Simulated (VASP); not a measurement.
All values below come from r2SCAN meta-GGA, VASP's PBE PAW potentials (set 64) (plane waves; VASP).

VASP input:

INCAR:
```
SYSTEM = KNbO3
PREC = Accurate
ENCUT = 520
EDIFF = 1E-6
NELM = 100
ALGO = Normal
LREAL = .FALSE.
LASPH = .TRUE.
ISMEAR = 0
SIGMA = 0.05
LMAXMIX = 4
LWAVE = .FALSE.
LCHARG = .FALSE.
ISIF = 2
METAGGA = R2SCAN
LMIXTAU = .TRUE.
```

File POSCAR:
```
KNbO3
1
    4.0129700000     0.0000000000     0.0000000000
    0.0000000000     4.0129700000     0.0000000000
    0.0000000000     0.0000000000     4.1102900000
K Nb O
1 1 3
Direct
  0.5000000000   0.5000000000   0.4999500000
  0.0000000000   0.0000000000   0.0149200000
  0.5000000000   0.0000000000   0.9741400000
  0.0000000000   0.5000000000   0.9741400000
  0.0000000000   0.0000000000   0.4716500000
```

File KPOINTS:
```
Automatic mesh
0
Gamma
5 5 5
0 0 0
```

POTCAR, in this order: K_sv Nb_sv O (PBE.64 set). Program: vasp_std.

Output of the run:

OSZICAR:
```
       N       E                     dE             d eps       ncg     rms          rms(c)
DAV:   1     0.368660411473E+03    0.36866E+03   -0.23146E+04   864   0.172E+03
DAV:   2    -0.581009785876E+02   -0.42676E+03   -0.42079E+03  1152   0.555E+02
DAV:   3    -0.854929395621E+02   -0.27392E+02   -0.27328E+02  1456   0.126E+02
DAV:   4    -0.863424621234E+02   -0.84952E+00   -0.84853E+00  1368   0.197E+01
DAV:   5    -0.863613065523E+02   -0.18844E-01   -0.18843E-01  1392   0.261E+00    0.192E+01
DAV:   6    -0.644839930141E+02    0.21877E+02   -0.36024E+01  1352   0.524E+01    0.542E+00
DAV:   7    -0.619581162311E+02    0.25259E+01   -0.22084E+00  1144   0.126E+01    0.283E+00
DAV:   8    -0.655363637256E+02   -0.35782E+01   -0.13046E+00  1112   0.988E+00    0.141E+00
DAV:   9    -0.625333595144E+02    0.30030E+01   -0.86803E-01  1040   0.806E+00    0.379E-01
DAV:  10    -0.627017949355E+02   -0.16844E+00   -0.89919E-02  1432   0.272E+00    0.401E-01
DAV:  11    -0.626699139666E+02    0.31881E-01   -0.15293E-02  1280   0.110E+00    0.159E-01
DAV:  12    -0.627532022374E+02   -0.83288E-01   -0.50741E-02   976   0.254E+00    0.127E-01
DAV:  13    -0.627528476345E+02    0.35460E-03   -0.30383E-03  1144   0.563E-01    0.742E-02
DAV:  14    -0.627519080048E+02    0.93963E-03   -0.33555E-04  1304   0.178E-01    0.710E-02
DAV:  15    -0.627558584079E+02   -0.39504E-02   -0.26874E-03   976   0.576E-01    0.181E-02
DAV:  16    -0.627557102161E+02    0.14819E-03   -0.14178E-04  1600   0.128E-01    0.193E-02
DAV:  17    -0.627556892246E+02    0.20991E-04   -0.20382E-06   976   0.120E-02    0.209E-02
DAV:  18    -0.627558903978E+02   -0.20117E-03   -0.41300E-05  1000   0.670E-02    0.170E-02
DAV:  19    -0.627559196308E+02   -0.29233E-04   -0.18034E-05  1128   0.463E-02    0.644E-03
DAV:  20    -0.627559193595E+02    0.27131E-06   -0.53371E-07   656   0.783E-03
   1 F= -.62755919E+02 E0= -.62755919E+02  d E =-.253936E-32
```

OUTCAR:
```
------------------------ aborting loop because EDIFF is reached ----------------------------------------
  FORCE on cell =-STRESS in cart. coord.  units (eV):
  Direction    XX          YY          ZZ          XY          YZ          ZX
  --------------------------------------------------------------------------------------
  Total       -1.8460656     -1.8460656     -1.7638479      0.0000000      0.0000000      0.0000000
  in kB      -44.6841410    -44.6841410    -42.6940567      0.0000000      0.0000000      0.0000000
  external PRESSURE =     -44.0207796 kB  Pullay stress =       0.0000000 kB
  volume of cell :       66.19
      direct lattice vectors                 reciprocal lattice vectors
     4.012970000  0.000000000  0.000000000     0.249191995  0.000000000  0.000000000
     0.000000000  4.012970000  0.000000000     0.000000000  0.249191995  0.000000000
     0.000000000  0.000000000  4.110290000     0.000000000  0.000000000  0.243291836
 POSITION                                       TOTAL-FORCE (eV/Angst)
 -----------------------------------------------------------------------------------
      2.00649      2.00649      2.05494         0.000000      0.000000     -0.011054
      0.00000      0.00000      0.06133        -0.000000     -0.000000      0.325539
      2.00649      0.00000      4.00400        -0.000000      0.000000      0.099970
      0.00000      2.00649      4.00400        -0.000000     -0.000000      0.099970
      0.00000      0.00000      1.93862        -0.000000     -0.000000     -0.514425
 -----------------------------------------------------------------------------------
    total drift:                               -0.000000     -0.000000     -0.007172
  FREE ENERGIE OF THE ION-ELECTRON SYSTEM (eV)
  ---------------------------------------------------
  free  energy   TOTEN  =       -62.7559193595 eV

  energy  without entropy=      -62.7559193595  energy(sigma->0) =      -62.75591936
```
(Selected blocks of OUTCAR.)

The structure comes from a computed database's KNbO3 entry (P4mm); how it stands against other phases isn't given here. The cell was not relaxed at this level. The run is one of a series of settings (GGA removed, LMIXTAU = .TRUE., METAGGA = R2SCAN against the base run), some of them coarse on purpose.
